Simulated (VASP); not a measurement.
Na2S (antifluorite) relaxed at rising pressure, in one space group throughout; other phases were not tried. The pressures are those reached. All values below come from PBEsol GGA, VASP's PBE PAW potentials (set 64) (plane waves; VASP).

| P (GPa) | V (Å³/atom) | k-mesh |
|---|---|---|
| 0.08 | 22.875 | 6×6×6 |
| 4.88 | 20.232 | 6×6×6 |
| 9.96 | 18.551 | 6×6×6 |
| 19.94 | 16.504 | 7×7×7 |
| 29.83 | 15.201 | 7×7×7 |

A change of mesh leaves a small step in the series.

Task: Fit an equation of state and predict the volume at 44.88 GPa.

Result: Least squares on the third-order Birch-Murnaghan form, P = (3B0/2)(y⁷ − y⁵)[1 + (3/4)(B′ − 4)(y² − 1)] with y = (V0/V)^(1/3), gives V0 = 22.935 Å³/atom, B0 = 30 GPa and B′ = 4.3, and so 13.851 Å³/atom. The run gave 13.848 Å³/atom, -0.0 % from the fit.

Pressures at which the relaxation failed are left out.

The compound is Na2S in the antifluorite structure.
